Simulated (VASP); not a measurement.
CoF$_{2}$ (space group P4_2/mnm): the band gap from VASP (plane waves, PAW) at several levels of theory. Gaps are without spin-orbit coupling. Each level names its cell: its own relaxed one, PBE's, or the starting one. A gap is the smallest over the k-mesh and a band path; hybrids may have named points in place of the path, and GW has the mesh alone.  Both gaps are for the ferromagnetic state (6 μB per cell of two Co), whereas real CoF$_{2}$ orders antiferromagnetically. Other spin orders were not tried in this run. The run has a spin-polarised start. mBJ is a potential without an energy functional, so only the levels count.

```json
[
 {"level": "r2SCAN (own cell)", "band gap (eV)": "1.62"},
 {"level": "mBJ (TB09) (PBE cell)", "band gap (eV)": "5.88"}
]
```

The cell of the r2SCAN (own cell) run:

Space group P4₂/mnm (No. 136); a = b = 4.645 Å, c = 3.203 Å, α = β = γ = 90.00°

```
atom  site  symmetry       x       y       z
----  ----  --------  ------  ------  ------
Co      2a      m.mm  0.0000  0.0000  0.0000
F       4f      m.2m  0.3040  0.3040  0.0000
```

Only levels that ran to the end are used. Left out are those held back, those with too coarse a band path, GW runs whose mesh misses a band edge, hybrids' fits of cells that aren't cubic and levels without matching references; a question may draw on a part of the rest.

The structure comes from a computed database's CoF2 entry (P4_2/mnm); how it stands against other phases isn't given here.
